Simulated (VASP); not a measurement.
Here is a VASP 6.6.1 calculation.

INCAR

```
PREC     = Accurate       # precision mode
ENCUT    = 600            # plane-wave cutoff, eV
EDIFF    = 1E-7           # SCF threshold, eV
ISMEAR   = 0              # smearing method
SIGMA    = 0.03           # smearing width, eV
LREAL    = F              # projectors in reciprocal space
LASPH    = T              # aspherical terms in the spheres
NELM     = 80             # most SCF steps
ALGO     = Normal         # electronic algorithm
ISIF     = 3              # what is computed and relaxed
LWAVE    = F              # write WAVECAR
LCHARG   = F              # write CHGCAR
GGA      = CA             # functional
IBRION   = 2              # ionic algorithm
NSW      = 90             # ionic steps
EDIFFG   = -0.005         # ionic threshold
PSTRESS  = 204.0
```

Contents of KPOINTS:

```
regular mesh
0
Gamma
  12 12 11
```

The input POSCAR:

```
MoN2                                    
1.0
    1.5008410406      0.8665109698      3.5754156657
   -1.5008410406      0.8665109698      3.5754156657
    0.0000000000     -1.7330219569      3.5754156673
  Mo              N             
     1     2
Direct
     0.0080606475103914    0.0080606475103914    0.0080606475847768
     0.2308173866967412    0.2308173866967412    0.2308173866373037
     0.4211219657928711    0.4211219657928711    0.4211219657779235
```

Potentials or basis: VASP PAW LDA potentials, release 64 (Mo_sv, N).

Command:

```sh
$ cat potpaw_LDA.64/Mo_sv/POTCAR potpaw_LDA.64/N/POTCAR > POTCAR
$ mpirun -np 1 vasp_std > vasp.out
```

Predict the relaxed volume.

9.30 Å³/atom.

Estimate the band gap on the k mesh.

none (metal or under the smearing width).

Estimate the relaxed cell.

a = 3.972 Å, b = 3.972 Å, c = 3.972 Å, α = 44.40°, β = 44.40°, γ = 44.40°.

Estimate the space group after relaxing (to 0.05 Å).

R3m (No. 160).

Forces in eV/Å, atoms in the order of the input:
```
Mo   0.000  0.000  0.003
N    0.000  0.000 -0.003
N    0.000  0.000  0.000
```

Caveat: the cell is relaxed towards a set pressure, so the enthalpy falls and the energy may rise.

The LDA cell relaxation behind this (3 atoms in its input) took 8.3 min of wall time on one MPI rank of Intel Xeon Platinum 8259CL (Skylake/Cascade Lake). The host was shared with other jobs, which can slow a run.
